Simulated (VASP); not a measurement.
Given:

```
BaS
1.0
    0.00000     3.15122     3.15122
    3.15122     0.00000     3.15122
    3.15122     3.15122     0.00000
Ba S
1 1
Direct
  0.00000   0.00000   0.00000
  0.50000   0.50000   0.50000
```

Computed with LDA (Ceperley-Alder, Perdew-Zunger) with spin-orbit coupling, VASP's LDA PAW potentials (set 64) (plane waves; VASP). Settings: 400 eV cut-off, 7×7×7 Γ-centred mesh, Gaussian smearing of 0.050 eV, potentials Ba_sv S.

Q: The job: BaS (space group Fm-3m), 2 atoms, LDA+SOC, static run plus bands along six high-symmetry lines (8 k-points each), 400 eV, 7×7×7 Γ-centred mesh. Roughly how much core time does it take on a busy server core?

A: About 80 core-seconds (one run on a shared machine, a rough figure). It had 20 irreducible k-points on the mesh, 24 bands, up to 2308 plane-wave coefficients per band (both spinor components together) and 13 electronic steps.

The structure comes from a computed database's BaS entry (Fm-3m); how it stands against other phases isn't given here. It was relaxed first, which changed the volume by -7 %.
